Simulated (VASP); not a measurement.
Given:

```
ZrSe2
1.0
    1.93242    -3.34705     0.00000
    1.93242     3.34705     0.00000
    0.00000     0.00000     6.54444
Zr Se
1 2
Direct
  0.00000   0.00000   0.00000
  0.33333   0.66667   0.24464
  0.66667   0.33333   0.75536
```

All values below come from MS2 meta-GGA, VASP's PBE PAW potentials (set 64) (plane waves; VASP). Run with 520 eV cut-off, 7×7×4 Γ-centred mesh, Gaussian smearing of 0.050 eV, potentials Zr_sv Se.

**Question.** The ions and cell shape at fixed volume are relaxed. Give the cell that the relaxation ends in.

**Answer.** 
```
ZrSe2
1.0
    1.89906    -3.28927     0.00000
    1.89906     3.28927     0.00000
    0.00000     0.00000     6.77639
Zr Se
1 2
Direct
  0.00000   0.00000   0.00000
  0.33333   0.66667   0.23164
  0.66667   0.33333   0.76836
```
Space group P-3m1 (164), at a tolerance of 0.03 Å.

**Question.** How much energy does the relaxation gain?

**Answer.** The energy (σ→0) changes by -19.4 meV/atom, in 7 ionic steps.

The compound is ZrSe2 in the 1T layered structure. This cell is one point of a volume scan, at 1.06 of the reference volume. Symmetry was kept, so distortions that lower it aren't found.
